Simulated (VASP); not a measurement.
# bilayer of 1T-PtSe2 monolayer: binding energy against gap between the sheets, fitted and tested on a withheld row

System: bilayer of 1T-PtSe2 monolayer, 2 Pt and 4 Se in the cell. Cell as run: a = 3.703, b = 3.703, c = 25.407 Å, angles 90.0, 90.0, 120.0°, 6 atoms. From the study “From one sheet to two: 1T-PtSe2 monolayer”.

Method: PBE with D3(BJ); plane waves and PAW (Pt, Se) (VASP 6.6.1). Settings shared by all rows: PAW datasets (Pt, Se), PAW release PBE 64, 9×9×1 k-mesh, ENCUT 350 eV, ISMEAR 0, SIGMA 0.03 eV. The monolayer relaxes to a = 3.703 Å and has a gap of 1.34 eV (1.15 eV with spin-orbit coupling). The ionisation potential is 5.64 eV at both faces. Of 5 rigid stackings the lowest has the upper sheet turned by 180 degrees and shifted by (0.33, 0.67) in cell vectors, and the highest lies 19.1 meV/Å² above it. Relaxed, the sheets lie 2.70 Å apart and bind by 32.3 meV/Å². The next stacking lies close, and only the lowest was relaxed, so the order could change. Moved rigidly, the sheets bind by 32.3 meV/Å² at best and by 3.0 at 6.7 Å, while the gap goes from 0.40 eV at the closest distance to 1.34 eV at the widest.

Rigid sheets.

Results; the value marked ? is withheld:

```
gap between the sheets (Å)  binding energy (meV/Å²)
                       2.3                   -26.32
                       2.5                        ?
                       2.7                   -32.33
                       2.9                   -31.22
                       3.2                   -27.67
                       3.7                   -20.69
                       4.3                   -13.77
                       5.2                    -7.42
                       6.7                    -3.03
```

Choose a law, fit it, and give the withheld binding energy (gap between the sheets = 2.5 Å).

**Law.** Near contact the sheets repel exponentially and attract through dispersion; close to the minimum a cubic in the distance holds the curve. Only rows within 1.1 Å of the lowest are used. In symbols, E = c0 + c1 s + c2 s² + c3 s³, s from the lowest row, with binding energy in meV/Å².

**Fit.** Least squares on 5 rows gives c0 = -32.2069, c1 = -0.91677, c2 = 28.121 and c3 = -15.6961.

```csv
gap between the sheets (Å),s,computed,fit,computed − fit
2.3,-0.4,-26.32,-26.336,0.016
2.7,0,-32.33,-32.207,-0.123
2.9,0.2,-31.22,-31.391,0.171
3.2,0.5,-27.67,-27.597,-0.073
3.7,1,-20.69,-20.699,0.009
```

The curvature 2 c2 = 56.2 meV/Å⁴ is the stiffness of the gap between rigid sheets.

**Prediction.** At gap between the sheets = 2.5 Å, s = -0.2, so the law predicts -30.773 meV/Å². The computed value is -31.27 meV/Å², 0.497 below the prediction (1.6 % of it). The row lies between fitted rows, so this is an interpolation.

So the prediction fails: the law follows the fitted rows but not this one.

Measured cost: 36 s on 4 MPI ranks of AMD EPYC 7R43 (Zen 3), shared host (VASP, SCF, PBE+D3(BJ), PtSe2, 6 atoms, k-mesh 9×9×1, cutoff 350 eV).

[Lines on the potential files, build, host, timing and source positions are cut from VASP's logs without a mark.]

[Logs are printed without paths, hosts, clocks, repeated set-up lines and the standing remarks that a program may print on its own settings, such as how far it seeks lower states.]

[Hosts, paths, dates, database ids (printed as entryN), source tags and the programs' standing remarks are cut or masked in the printed files.]

[Runs that stopped without an error message from VASP are left out.]

[In band tables of VASP the shares of atoms and orbitals are scaled to a sum of 1 inside the atoms' spheres.]
